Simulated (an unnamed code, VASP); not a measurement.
# Rb2VF6 in two plane-wave programs, part 2 of 2

Wanted: the spread between two codes on one cell, functional and k mesh. The cell is generated by rule, not measured, and may not be a known phase. The two relaxations start from unlike cells of this crystal (the structure described is the unnamed code's start), so only their ends are compared.

VASP 6.6.1 and the unnamed code.

So far: The starting structure; the unnamed code: relaxation of cell and atoms, LDA.

## Step 3: VASP: relaxation of cell and atoms, LDA

Level of this step: LDA, no spin polarisation; plane waves and PAW (Rb_sv, V_sv, F); invented cell (VASP).

Its own start cell and the same functional (in two slightly different forms), mesh and smearing now go to VASP, with its own data sets.

Lines of VASP's logs that name or quote its potential files are left out.

File INCAR:

```
SYSTEM = Rb2VF6
PREC = Accurate
ENCUT = 600
EDIFF = 1E-07
NELM = 120
ISMEAR = -1
SIGMA = 0.02
LREAL = .FALSE.
ALGO = Normal
GGA = PW92
NBANDS = 45
LASPH = .TRUE.
LORBIT = 11
LWAVE = .FALSE.
LCHARG = .FALSE.
ISIF = 3
IBRION = 2
NSW = 80
EDIFFG = -0.005
GGA_COMPAT = .FALSE.
NELMIN = 4
KPAR = 2
```

File POSCAR:

```
Rb2VF6
1.0
    0.0000000000      4.0913150439      4.0913150439
    4.0913150439      0.0000000000      4.0913150439
    4.0913150439      4.0913150439      0.0000000000
Rb V F
2 1 6
Direct
    0.2500000000      0.2500000000      0.2500000000
    0.7500000000      0.7500000000      0.7500000000
    0.0000000000      0.0000000000      0.0000000000
    0.2238497464      0.2238497464      0.7761502536
    0.7761502536      0.7761502536      0.2238497464
    0.2238497464      0.7761502536      0.2238497464
    0.7761502536      0.2238497464      0.7761502536
    0.7761502536      0.2238497464      0.2238497464
    0.2238497464      0.7761502536      0.7761502536
```

File KPOINTS:

```
Automatic mesh
0
Gamma
4 4 4
0 0 0
```

PAW data sets: Rb_sv, V_sv and F (LDA family, release 64).

On the command line:

```sh
> mpirun -np 2 vasp_std
```

Numbers of over 12 decimals in the logs are rounded to 6 here.

What it wrote:

```text
[banner, memory and clock lines left out]
running    2 mpi-ranks, on    1 nodes
 distrk:  each k-point on    1 cores,    2 groups
 distr:  one band on    1 cores,    1 groups

 POSCAR found type information on POSCAR RbV F
 POSCAR found :  3 types and       9 ions
|                                                                             |
|               ----> ADVICE to this user running VASP <----                  |
|                                                                             |
|     You enforced a specific xc type in the INCAR file but a different       |
|     [... a line on the potential file left out ...]
|     I HOPE YOU KNOW WHAT YOU ARE DOING!                                     |
|                                                                             |

 LDA part: xc-table for (Slater(with rela. corr.)+PW92), standard interpolation
 POSCAR, INCAR and KPOINTS ok, starting setup
 FFT: planning ... GRIDC
 FFT: planning ... GRID_SOFT
 FFT: planning ... GRID
 WAVECAR not read
 entering main loop
       N       E                     dE             d eps       ncg     rms          rms(c)
DAV:   1     0.739835332587E+03    0.73984E+03   -0.42431E+04   720   0.177E+03
DAV:   2    -0.109783787306E+02   -0.75081E+03   -0.73716E+03   944   0.438E+02
DAV:   3    -0.593265651457E+02   -0.48348E+02   -0.48200E+02   793   0.122E+02
DAV:   4    -0.615464503468E+02   -0.22199E+01   -0.22148E+01  1176   0.176E+01
DAV:   5    -0.615648993082E+02   -0.18449E-01   -0.18442E-01   905   0.184E+00    0.380E+01
DAV:   6    -0.532786336336E+02    0.82863E+01   -0.38493E+01   953   0.548E+01    0.113E+01
DAV:   7    -0.529010623525E+02    0.37757E+00   -0.85557E+00   828   0.271E+01    0.152E+01
DAV:   8    -0.524470836935E+02    0.45398E+00   -0.75816E-01   873   0.956E+00    0.251E+00
DAV:   9    -0.524476239211E+02   -0.54023E-03   -0.81843E-02   860   0.158E+00    0.715E-01
DAV:  10    -0.524407211510E+02    0.69028E-02   -0.18383E-02   765   0.146E+00    0.221E-01
DAV:  11    -0.524405644539E+02    0.15670E-03   -0.24423E-03   939   0.283E-01    0.101E-01
DAV:  12    -0.524404820792E+02    0.82375E-04   -0.22759E-04   892   0.116E-01    0.589E-02
DAV:  13    -0.524404605252E+02    0.21554E-04   -0.72874E-05   793   0.987E-02    0.252E-02
DAV:  14    -0.524404567328E+02    0.37924E-05   -0.15603E-05   785   0.372E-02    0.382E-03
DAV:  15    -0.524404567783E+02   -0.45498E-07   -0.94530E-07   846   0.580E-03
   1 F= -.52440457E+02 E0= -.52423085E+02  d E =-.524405E+02
[...]
2 F= -.52440474E+02 E0= -.52423072E+02  d E =-.175944E-04
[...]
3 F= -.52440479E+02 E0= -.52423086E+02  d E =-.225625E-04
[...]
4 F= -.52440499E+02 E0= -.52423094E+02  d E =-.197808E-04
[...]
5 F= -.52440505E+02 E0= -.52423095E+02  d E =-.254646E-04
[...]
6 F= -.52440513E+02 E0= -.52423095E+02  d E =-.334842E-04
[...]
7 F= -.52440508E+02 E0= -.52423106E+02  d E =0.475219E-05
 trial-energy change:    0.000005  1 .order    0.000004   -0.000037    0.000044
 step:   0.4841(harm=  0.5023)  dis= 0.00027  next Energy=   -52.440521 (dE=-0.789E-05)
 bond charge predicted
       N       E                     dE             d eps       ncg     rms          rms(c)
DAV:   1    -0.524405171513E+02   -0.90744E-05   -0.54722E-03   730   0.419E-01    0.550E-02
DAV:   2    -0.524405222346E+02   -0.50833E-05   -0.10189E-04   775   0.585E-02    0.396E-02
DAV:   3    -0.524405214566E+02    0.77804E-06   -0.61732E-06   760   0.257E-02    0.732E-03
DAV:   4    -0.524405207326E+02    0.72393E-06   -0.22479E-06   908   0.152E-02    0.389E-03
DAV:   5    -0.524405206843E+02    0.48351E-07   -0.28881E-07   627   0.406E-03
   8 F= -.52440521E+02 E0= -.52423109E+02  d E =-.785930E-05
 curvature:  -0.30 expect dE=-0.149E-06 dE for cont linesearch -0.134E-07
 trial: gam= 0.02339 g(F)=  0.116E-06 g(S)=  0.376E-06 ort = 0.133E-05 (trialstep = 0.985E+00)
 search vector abs. value=  0.575E-06
 reached required accuracy - stopping structural energy minimisation
```

OUTCAR, selected parts (step 3):

```text
ion  position               nearest neighbor table
   1  0.250  0.250  0.250-   5 2.90   7 2.90   8 2.90   5 2.90   6 2.90   9 2.90   4 2.90   7 2.90
                             9 2.90   4 2.90   6 2.90   8 2.90   3 3.54   3 3.54   3 3.54   3 3.54
   2  0.750  0.750  0.750-   5 2.90   7 2.90   9 2.90   5 2.90   6 2.90   8 2.90   4 2.90   7 2.90
                             8 2.90   4 2.90   6 2.90   9 2.90   3 3.54   3 3.54   3 3.54   3 3.54
   3  0.000  0.000  0.000-   4 1.83   5 1.83   6 1.83   7 1.83   8 1.83   9 1.83   2 3.54   2 3.54
                             1 3.54   2 3.54   2 3.54   1 3.54   1 3.54   1 3.54
   4  0.224  0.224  0.776-   3 1.83   2 2.90   1 2.90   2 2.90   1 2.90
   5  0.776  0.776  0.224-   3 1.83   2 2.90   2 2.90   1 2.90   1 2.90
   6  0.224  0.776  0.224-   3 1.83   2 2.90   1 2.90   2 2.90   1 2.90
   7  0.776  0.224  0.776-   3 1.83   2 2.90   2 2.90   1 2.90   1 2.90
   8  0.776  0.224  0.224-   3 1.83   2 2.90   1 2.90   2 2.90   1 2.90
   9  0.224  0.776  0.776-   3 1.83   2 2.90   2 2.90   1 2.90   1 2.90

  LATTYP: Found a face centered cubic cell.
 ALAT       =     8.1826300878

 Subroutine GETGRP returns: Found 48 space group operations
 (whereof 48 operations were pure point group operations)

The static configuration has the point symmetry O_h .

 Found      8 irreducible k-points:

   k-points           NKPTS =      8   k-points in BZ     NKDIM =      8   number of bands    NBANDS=     45

   dimension x,y,z NGX =    48 NGY =   48 NGZ =   48
   dimension x,y,z NGXF=    96 NGYF=   96 NGZF=   96

   ENCUT  =  600.0 eV  44.10 Ry    6.64 a.u.  11.56 11.56 11.56*2*pi/ulx,y,z

   NELECT =      73.0000    total number of electrons

 k-points in reciprocal lattice and weights: Automatic mesh
   0.00000000  0.00000000  0.00000000       0.016
   0.25000000  0.00000000  0.00000000       0.125
   0.50000000  0.00000000  0.00000000       0.062
   0.25000000  0.25000000  0.00000000       0.094
   0.50000000  0.25000000  0.00000000       0.375
  -0.25000000  0.25000000  0.00000000       0.188
   0.50000000  0.50000000  0.00000000       0.047
  -0.25000000  0.50000000  0.25000000       0.094

 average (electrostatic) potential at core
       1 -35.4746       2 -35.4746       3 -81.6376       4 -78.4894       5 -78.4894
       6 -78.4894       7 -78.4894       8 -78.4894       9 -78.4894

 E-fermi :   1.5625

 k-point     1 :       0.0000    0.0000    0.0000
  band No.  band energies     occupation
    ...
     35      -2.7923      2.00000
     36      -2.7923      2.00000
     37       1.5730      0.74336
     38       1.5730      0.74336
     39       1.5730      0.74336
     40       4.5166      0.00000
     41       4.5166      0.00000
     42       5.3937      0.00000
     43       7.2363      0.00000
     44       7.2363      0.00000
    ...

 k-point     2 :       0.2500    0.0000    0.0000
  band No.  band energies     occupation
    ...
     33      -3.0789      2.00000
     34      -2.8625      2.00000
     35      -2.8625      2.00000
     36      -2.8486      2.00000
     37       1.5815      0.55720
     38       1.6006      0.25949
     39       1.6006      0.25949
     40       4.4622      0.00000
     41       4.4622      0.00000
     42       6.1397      0.00000
    ...

 k-point     3 :       0.5000    0.0000    0.0000
  band No.  band energies     occupation
    ...
     32      -3.0936      2.00000
     33      -3.0936      2.00000
     34      -2.9537      2.00000
     35      -2.9537      2.00000
     36      -2.9170      2.00000
     37       1.5889      0.42214
     38       1.6248      0.08508
     39       1.6248      0.08508
     40       4.4126      0.00000
     41       4.4126      0.00000
    ...

  Total        0.0048324      0.0048324      0.0048324     -0.0000000     -0.0000000     -0.0000000
  in kB        0.0564256      0.0564256      0.0564256     -0.0000000     -0.0000000     -0.0000000
  external PRESSURE =       0.0564256 kB  Pullay stress =       0.0000000 kB

  energy-cutoff  :      600.00
  volume of cell :      137.21
      direct lattice vectors                 reciprocal lattice vectors
     0.000000000  4.093757870  4.093757870    -0.122137170  0.122137170  0.122137170
     4.093757870  0.000000000  4.093757870     0.122137170 -0.122137170  0.122137170
     4.093757870  4.093757870 -0.000000000     0.122137170  0.122137170 -0.122137170

 POSITION                                       TOTAL-FORCE (eV/Angst)
 -----------------------------------------------------------------------------------
      2.04688      2.04688      2.04688         0.000000      0.000000      0.000000
      6.14064      6.14064      6.14064        -0.000000     -0.000000     -0.000000
      4.09376      0.00000      4.09376        -0.000000      0.000000      0.000000
      4.09376      4.09376      1.83192         0.000000      0.000000     -0.000633
      4.09376      4.09376      6.35560         0.000000      0.000000      0.000633
      4.09376      1.83192      4.09376         0.000000     -0.000633      0.000000
      4.09376      6.35560      4.09376         0.000000      0.000633     -0.000000
      1.83192      4.09376      4.09376        -0.000633      0.000000      0.000000
      6.35560      4.09376      4.09376         0.000633      0.000000     -0.000000
 -----------------------------------------------------------------------------------
    total drift:                               -0.000000     -0.000000      0.000000

  FREE ENERGIE OF THE ION-ELECTRON SYSTEM (eV)
  ---------------------------------------------------
  free  energy   TOTEN  =       -52.4405206843 eV

  energy  without entropy=      -52.4056979423  energy(sigma->0) =      -52.42310931

 reached required accuracy - stopping structural energy minimisation

 total charge
# of ion       s       p       d       tot
------------------------------------------
    1        1.936   5.347   0.024   7.308
    2        1.936   5.347   0.024   7.308
    3        2.306   6.393   2.964  11.663
    4        1.730   4.333   0.000   6.063
    5        1.730   4.333   0.000   6.063
    6        1.730   4.333   0.000   6.063
    7        1.730   4.333   0.000   6.063
    8        1.730   4.333   0.000   6.063
    9        1.730   4.333   0.000   6.063
--------------------------------------------------
tot         16.558  43.085   3.013  62.656

[... 3 further parts left out ...]
```

CONTCAR:

```
Rb2VF6
   1.00000000000000
     0.0000000000000000    4.0937578695863479    4.0937578695863479
     4.0937578695863479    0.0000000000000000    4.0937578695863479
     4.0937578695863479    4.0937578695863479   -0.0000000000000000
  Rb              V               F
     2     1     6
Direct
     0.2500000000000000    0.2500000000000000    0.2500000000000000
     0.7500000000000000    0.7500000000000000    0.7500000000000000
     0.0000000000000000    1.0000000000000000    0.0000000000000000
     0.2237449179938898    0.2237449179938898    0.7762550820061102
     0.7762550820061102    0.7762550820061102    0.2237449179938898
     0.2237449179938898    0.7762550820061102    0.2237449179938898
     0.7762550820061102    0.2237449179938898    0.7762550820061102
     0.7762550820061102    0.2237449179938898    0.2237449179938898
     0.2237449179938898    0.7762550820061102    0.7762550820061102
```

This run has no spin polarisation, so a moment on V, if there is one, isn't seen. Its electron count is odd, so without a moment it is a metal by construction. Oxides and halides of V are often magnetic insulators, and a metal at this level, without U or exact exchange, may be an artefact.

## Step 4: Comparison

Known differences besides the potentials themselves: the cutoff is 420 eV in the unnamed code and 600 eV in VASP; VASP's log shows a relativistic correction to its local exchange, the unnamed code's none; the unnamed code adds a Pulay correction to the stress that steers its cell, VASP none. Total energies have different zeros and are not compared.

Compared:

| quantity | unnamed code | VASP | difference |
| --- | --- | --- | --- |
| volume (Å³) | 138.30 | 137.21 | +0.79 % |
| edge a after relaxation, in the typed setting (Å) | 5.805 | 5.789 | +0.26 % |

## Step 5: Outcome

```yaml
difference_in_volume_relaxation_of_cell_and_atoms_lda: 0.79 %
```

What this shows: The difference in volume is 0.79 % (relaxation of cell and atoms, LDA), within the 1.2 % picked in this series as the mark of a large difference, as far as the stopping tolerances let one tell. Such differences can come from data sets, numerical settings and the points named under the comparisons, not from the functional's error against experiment.

[Lines on the potential files, build, host, timing and source positions are cut from VASP's logs without a mark.]

[Logs are printed without paths, hosts, clocks, repeated set-up lines and the standing remarks that a program may print on its own settings, such as how far it seeks lower states.]

[Hosts, paths, dates, database ids (printed as entryN), source tags and the programs' standing remarks are cut or masked in the printed files.]

[VASP runs that did not converge can be left out without a line of their own.]
